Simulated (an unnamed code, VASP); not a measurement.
**Mg2SO: VASP beside the unnamed code**

```
CELL_PARAMETERS angstrom
3.62717 0.00000 0.00000
-1.81359 3.14122 0.00000
0.00000 0.00000 6.07460
ATOMIC_POSITIONS crystal
O 0.66667 0.33333 0.99681
S 0.33333 0.66667 0.49519
Mg 0.66667 0.33333 0.67163
Mg 0.33333 0.66667 0.08638
```

Change from the starting cell: uniaxial_z strain +2.6%.

Alike in both runs: task single point; functional HSE06; k mesh 6 × 6 × 4; no spin polarisation.

|  | VASP | unnamed code |
| --- | --- | --- |
| version | VASP 6.6.1 | unnamed code |
| potentials or method | VASP PAW PBE potentials, release 64 (O, S, Mg) | plane waves, PAW |
| plane-wave cutoff (eV) | 520 | 420 |
| occupations | gaussian, width 0.01 eV | fixed |
| valence electrons in the cell | 16 | 32 |

|  | VASP | unnamed code | unnamed code less VASP |
| --- | --- | --- | --- |
| gap on the k mesh at the Fermi level (eV) | 2.35 | 2.38 | +0.024 |
| pressure (GPa) | -2.3 | -2.1 | +0.18 |
| largest component of the traceless stress (GPa) | 1.42 | 1.48 | +0.057 |
| rms of the force components (eV/Å) | 0.006 | 0.012 | +0.0069 |

Atom by atom the forces differ by 0.007 eV/Å (rms over components). The two sets of potentials don't hold the same shells in valence. The unnamed code warned: «stress_exchange_threshold_loose».

Caveats: the PAW data sets were made with another functional, which shifts forces and pressure a little (VASP).

Run times:

- unnamed code: 123 s of wall time on 4 threads (processor not recorded), started by `dft run input.yaml --threads 4 --pin off --max-ram 3686MiB --backend cpu --events-out ev --progress --plain --runs-dir out`.

Each run was timed once on a host shared with other jobs, which can slow it. A time includes anything else that the run computed. The unnamed code was a development build. These times show the scale of the cost.
